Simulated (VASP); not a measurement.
Consider the following.

```yaml
crystal:
  lattice:
    - [1.51745, -2.60453, 0.00000]
    - [1.51745, 2.60453, 0.00000]
    - [0.00000, 0.00000, 4.55275]
  atoms:
    - { symbol: Ti, position: [0.33333, 0.66667, 0.25000] }
    - { symbol: Ti, position: [0.67362, 0.34028, 0.75000] }
```

These are PBE GGA, VASP's PBE PAW potentials (set 64) (plane waves; VASP) values and carry that method's errors. Run with 400 eV cut-off, 12×12×7 Γ-centred mesh, first-order Methfessel-Paxton smearing of 0.10 eV, potentials Ti_sv.

Problem. Give the stress tensor in GPa (positive for a compressed cell).

Solution. 
```
-6.54  -0.27   0.00
-0.27  -5.61   0.00
 0.00   0.00  -0.80
```
The pressure is its mean diagonal, -4.32 GPa.

The compound is Ti in the hcp structure. The cell was not relaxed at this level, atoms are displaced from their ideal sites.
